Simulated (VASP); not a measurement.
All values below come from PBEsol GGA, VASP's PBE PAW potentials (set 64) (plane waves; VASP 6.6.1).

Input for VASP

**INCAR**
```
SYSTEM = BaS3
PREC = Accurate
ENCUT = 400
EDIFF = 1E-7
NELM = 100
ALGO = Normal
LREAL = .FALSE.
LASPH = .TRUE.
ISMEAR = 0
SIGMA = 0.01
GGA = PS
LMAXMIX = 4
LWAVE = .FALSE.
LCHARG = .FALSE.
LOPTICS = .TRUE.
NBANDS = 99
NEDOS = 1001
CSHIFT = 0.1
```

### KPOINTS
```
Automatic mesh
0
Gamma
6 6 10
0 0 0
```

POSCAR:
```
BaS3
6.8262960
  0.9999999409   0.0000000000   0.0000000000
  0.0000000000   0.9999999409   0.0000000000
  0.0000000000   0.0000000000   0.6038483404
Ba S
2 6
Direct
  0.0000000000   1.0000000000   0.0000000000
  0.5000000000   0.5000000000   1.0000000000
  0.0000000000   0.5000000000   0.2072923255
  0.5000000000   1.0000000000   0.7927076745
  0.1806750358   0.3193249642   0.4807916992
  0.6806750358   0.1806750358   0.5192083008
  0.3193249642   0.8193249642   0.5192083008
  0.8193249642   0.6806750358   0.4807916992
```

POTCAR, in this order: Ba_sv S (PBE.64 set). Program: vasp_std.

The dielectric response may not be converged in the k-mesh; for small gaps it tends to come out too large. Unless said otherwise, spin-orbit coupling is left out, though it shifts the bands of the heavy elements here.

Predict the energy per atom (σ→0), band gap (on the k-mesh).

The energy per atom (σ→0) comes out as -4.953 eV/atom. The band gap (on the k-mesh) is 1.32 eV.

OSZICAR:
```
...
DAV:  10    -0.396251884707E+02   -0.75267E-04   -0.88535E-04 14480   0.581E-02    0.157E-01
DAV:  11    -0.396252614909E+02   -0.73020E-04   -0.63600E-05 13552   0.179E-02    0.619E-02
DAV:  12    -0.396252810255E+02   -0.19535E-04   -0.18082E-05 13736   0.943E-03    0.142E-02
DAV:  13    -0.396252820010E+02   -0.97549E-06   -0.98888E-07 14936   0.204E-03    0.422E-03
DAV:  14    -0.396252821357E+02   -0.13473E-06   -0.24254E-07 13368   0.121E-03    0.343E-03
DAV:  15    -0.396252821038E+02    0.31870E-07   -0.34683E-08  8032   0.359E-04
   1 F= -.39625282E+02 E0= -.39625282E+02  d E =-.616925E-29
 imaginary and real dielectric function
```

The compound is BaS3 in the sg113 structure. It was relaxed first.
